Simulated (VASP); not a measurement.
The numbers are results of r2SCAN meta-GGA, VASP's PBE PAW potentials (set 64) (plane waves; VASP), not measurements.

Gaps are without spin-orbit coupling.

**Question.** Order these relaxed crystals by band gap, smallest first: SiGe, P6_3mc (186); HgBr, I4/mmm (139); ZrO2, P4_2/nmc (137); BAs, F-43m (216).

**Answer.** SiGe, P6_3mc (186) (0.66 eV), BAs, F-43m (216) (1.38 eV), HgBr, I4/mmm (139) (2.34 eV), ZrO2, P4_2/nmc (137) (4.58 eV)
